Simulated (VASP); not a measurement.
# YIn (Pm-3m) in VASP: further runs

Runs on YIn. Level: r2SCAN. Tasks: electric field gradients.

All numbers are computed with VASP 6.6.1; they aren't measurements. Logs are shortened: lines on timing, memory, paths and dates and some standing lists are left out, and cuts for length are marked.

## 1. The cell of the first run

The structure is cubic, space group Pm-3m (No. 221). The conventional cell has a = 3.024 Å, b = 3.024 Å, c = 3.024 Å, α = 90.00°, β = 90.00°, γ = 90.00°. Within 3.5 Å of Y (site symmetry m-3m) lie 8 In at 2.62 Å and 6 Y at 3.02 Å. In (site symmetry m-3m) has 8 Y at 2.62 Å and 6 In at 3.02 Å within 3.5 Å.

## 2. Electric field gradients, r2SCAN (13.83 Å³/atom)

The input, POSCAR:

```
YIn
1.0
    3.0239990040      0.0000000000      0.0000000000
    0.0000000000      3.0239990040      0.0000000000
    0.0000000000      0.0000000000      3.0239990040
Y In
1 1
Direct
    0.5000000000      0.5000000000      0.5000000000
    0.0000000000      0.0000000000      0.0000000000
```

The input, INCAR.step1:

```
SYSTEM = YIn
ALGO     = Normal         ! electronic algorithm
EDIFF    = 1E-4           ! SCF threshold, eV
ENCUT    = 520            ! plane-wave cutoff, eV
GGA      = PE             ! functional
ISMEAR   = -1             ! smearing method
LASPH    = .TRUE.         ! aspherical terms in the spheres
LCHARG   = .FALSE.        ! write CHGCAR
LREAL    = .FALSE.        ! projectors in reciprocal space
LWAVE    = .TRUE.         ! write WAVECAR
NBANDS   = 19             ! bands
NELM     = 80             ! most SCF steps
PREC     = Accurate       ! precision mode
SIGMA    = 0.05           ! smearing width, eV
```

The input, INCAR.step2:

```
SYSTEM = YIn
ALGO     = Normal         ! electronic algorithm
EDIFF    = 1E-8           ! SCF threshold, eV
ENCUT    = 520            ! plane-wave cutoff, eV
ISIF     = 2              ! what is computed and relaxed
ISMEAR   = -1             ! smearing method
ISTART   = 1            
LASPH    = .TRUE.         ! aspherical terms in the spheres
LCHARG   = .FALSE.        ! write CHGCAR
LEFG     = .TRUE.       
LMIXTAU  = .TRUE.       
LREAL    = .FALSE.        ! projectors in reciprocal space
LWAVE    = .FALSE.        ! write WAVECAR
METAGGA  = R2SCAN         ! meta-GGA
NBANDS   = 19             ! bands
NELM     = 80             ! most SCF steps
PREC     = Accurate       ! precision mode
SIGMA    = 0.05           ! smearing width, eV
```

The input, KPOINTS:

```
k-points
0
G
  10 10 10
  0 0 0
```

Potentials or basis: VASP PAW PBE potentials, release 64 (Y_sv, In_d).

Command:

```
$ cat potpaw_PBE.64/Y_sv/POTCAR potpaw_PBE.64/In_d/POTCAR > POTCAR
$ cp INCAR.step1 INCAR
$ mpirun -np 1 vasp_std > vasp.out
$ cp INCAR.step2 INCAR
$ mpirun -np 1 vasp_std > vasp.out
```

OUTCAR:

```text
SYSTEM = YIn
   EDIFF = 1E-8
   ENCUT = 520
   ISIF = 2
   ISMEAR = -1
   ISTART = 1
   LASPH = .TRUE.
   LREAL = .FALSE.
   METAGGA = R2SCAN
   NELM = 80
   PREC = Accurate

 ion  position               nearest neighbor table
   1  0.500  0.500  0.500-   2 2.62   2 2.62   2 2.62   2 2.62   2 2.62   2 2.62   2 2.62   2 2.62

   2  0.000  0.000  0.000-   1 2.62   1 2.62   1 2.62   1 2.62   1 2.62   1 2.62   1 2.62   1 2.62

  LATTYP: Found a simple cubic cell.
 ALAT       =     3.0239990040

  Lattice vectors:

 A1 = (   3.0239990040,   0.0000000000,   0.0000000000)
 A2 = (   0.0000000000,   3.0239990040,   0.0000000000)
 A3 = (   0.0000000000,   0.0000000000,   3.0239990040)

Analysis of symmetry for initial positions (statically):
=====================================================================
 Subroutine PRICEL returns:
 Original cell was already a primitive cell.

 Routine SETGRP: Setting up the symmetry group for a
 simple cubic supercell.

 Subroutine GETGRP returns: Found 48 space group operations
 (whereof 48 operations were pure point group operations)
 out of a pool of 48 trial point group operations.

The static configuration has the point symmetry O_h .

Analysis of symmetry for dynamics (positions and initial velocities):
=====================================================================
 Subroutine PRICEL returns:
 Original cell was already a primitive cell.

 Routine SETGRP: Setting up the symmetry group for a
 simple cubic supercell.

 Subroutine GETGRP returns: Found 48 space group operations
 (whereof 48 operations were pure point group operations)
 out of a pool of 48 trial point group operations.

The dynamic configuration has the point symmetry O_h .

 Subroutine INISYM returns: Found 48 space group operations
 (whereof 48 operations are pure point group operations),
 and found     1 'primitive' translations

----------------------------------------------------------------------------------------

                                     Primitive cell

  volume of cell :      27.6532

  direct lattice vectors                    reciprocal lattice vectors
     3.023999004  0.000000000  0.000000000     0.330687940  0.000000000  0.000000000
     0.000000000  3.023999004  0.000000000     0.000000000  0.330687940  0.000000000
     0.000000000  0.000000000  3.023999004     0.000000000  0.000000000  0.330687940
[... 115 lines left out ...]
 non-spin polarized calculation
  energy-cutoff  :      520.00
  volume of cell :       27.65
 maximum number of plane-waves:       768
 NGX is ok and might be reduce to    24
   NGX = 11   NGY = 11   NGZ = 11

 number of electron      24.0000012 magnetization

 Free energy of the ion-electron system (eV)
  ---------------------------------------------------
  ext. energy  EPLUGINS =         0.00000000
  ---------------------------------------------------
  free energy    TOTEN  =       -37.10422021 eV

  energy without entropy =      -37.10179430  energy(sigma->0) =      -37.10300726

 E-fermi :  13.0232     XC(G=0): -14.7563

 val. band max:       12.9441927512   @ k =   0.5000   0.1000   0.1000
 cond. band min:      13.1002436445   @ k =   0.5000   0.3000   0.0000
 fundamental gap:      0.1560508933
 Fermi energy:        13.0231978240

 k-point     1 :       0.0000    0.0000    0.0000
  band No.  band energies     occupation
      1     -30.1270      2.00000
      2      -9.1282      2.00000
      3      -9.1282      2.00000
      4      -9.1282      2.00000
      5      -3.8319      2.00000
      6      -3.8319      2.00000
[... 505 lines left out ...]
      6      -3.1086      2.00000
[... 11 lines left out ...]
     18      24.6617      0.00000
     19      25.9843      0.00000

 [... further k-points ...]
[... 5 lines left out ...]
  --------------------------------------------------------------------------------------
  -------------------------------------------------------------------------------------
  Total       26.7225986     26.7225986     26.7225986     -0.0000000      0.0000000     -0.0000000
  in kB     1548.2615875   1548.2615875   1548.2615875     -0.0000000      0.0000000     -0.0000000
  external PRESSURE =    1548.2615875 kB  Pullay stress =       0.0000000 kB

 VOLUME and BASIS-vectors are now :
 -----------------------------------------------------------------------------
  energy-cutoff  :      520.00
  volume of cell :       27.65
      direct lattice vectors                 reciprocal lattice vectors
     3.023999004  0.000000000  0.000000000     0.330687940  0.000000000  0.000000000
     0.000000000  3.023999004  0.000000000     0.000000000  0.330687940  0.000000000
     0.000000000  0.000000000  3.023999004     0.000000000  0.000000000  0.330687940

 POSITION                                       TOTAL-FORCE (eV/Angst)
 -----------------------------------------------------------------------------------
      1.51200      1.51200      1.51200         0.000000      0.000000      0.000000
      0.00000      0.00000      0.00000         0.000000      0.000000      0.000000
 -----------------------------------------------------------------------------------
    total drift:                                0.000000      0.000000     -0.000000

  FREE ENERGIE OF THE ION-ELECTRON SYSTEM (eV)
  ---------------------------------------------------
  free  energy   TOTEN  =       -37.1042202143 eV

  energy  without entropy=      -37.1017942976  energy(sigma->0) =      -37.10300726

 Electric field gradients (V/A^2)
---------------------------------------------------------------------
 ion       V_xx      V_yy      V_zz      V_xy      V_xz      V_yz
---------------------------------------------------------------------
   1       0.000    -0.000    -0.000     0.000     0.000    -0.000
   2       0.000    -0.000    -0.000    -0.000     0.000     0.000
---------------------------------------------------------------------

 Electric field gradients after diagonalization (V/A^2)
 (convention: |V_zz| > |V_xx| > |V_yy|)
----------------------------------------------------------------------
 ion       V_xx      V_yy      V_zz     asymmetry (V_yy - V_xx)/ V_zz
----------------------------------------------------------------------
   1      -0.000     0.000    -0.000      -1.066
   2       0.000    -0.000    -0.000       0.919
----------------------------------------------------------------------

           NMR quadrupolar parameters

 Cq : quadrupolar parameter    Cq=e*Q*V_zz/h
 eta: asymmetry parameters     (V_yy - V_xx)/ V_zz
 Q  : nuclear electric quadrupole moment in mb (millibarn)
----------------------------------------------------------------------
 ion       Cq(MHz)       eta       Q (mb)
----------------------------------------------------------------------
   1      -0.000      -1.066       1.000
   2      -0.000       0.919       1.000
----------------------------------------------------------------------
```

OUTCAR.step1:

```text
SYSTEM = YIn
   EDIFF = 1E-4
   ENCUT = 520
   GGA = PE
   ISMEAR = -1
   LASPH = .TRUE.
   LREAL = .FALSE.
[... 749 lines left out ...]
      1.51200      1.51200      1.51200         0.000000      0.000000      0.000000
      0.00000      0.00000      0.00000         0.000000      0.000000      0.000000
 -----------------------------------------------------------------------------------
    total drift:                                0.000000      0.000000     -0.000000

  FREE ENERGIE OF THE ION-ELECTRON SYSTEM (eV)
  ---------------------------------------------------
  free  energy   TOTEN  =        -3.1094892592 eV

  energy  without entropy=       -3.1060347460  energy(sigma->0) =       -3.10776200
```

It took 66 s on 1 thread of Intel Xeon Platinum 8488C (Sapphire Rapids), shared host; peak memory 0.18 GiB.

What came out:

| Property | Result |
| --- | --- |
| Free energy | -37.1042 eV |
| Pressure | 154.8 GPa |
| Band gap on the k mesh | zero (bands 12 and 13 overlap by 0.17 eV) |
| Largest electric field gradient by atom | zero within the noise of the run |

Caveat: the PAW data sets were made with another functional, which shifts forces and pressure a little; spin-orbit coupling is left out, which moves the levels of the heavy elements.

[end of part 1 of 4]
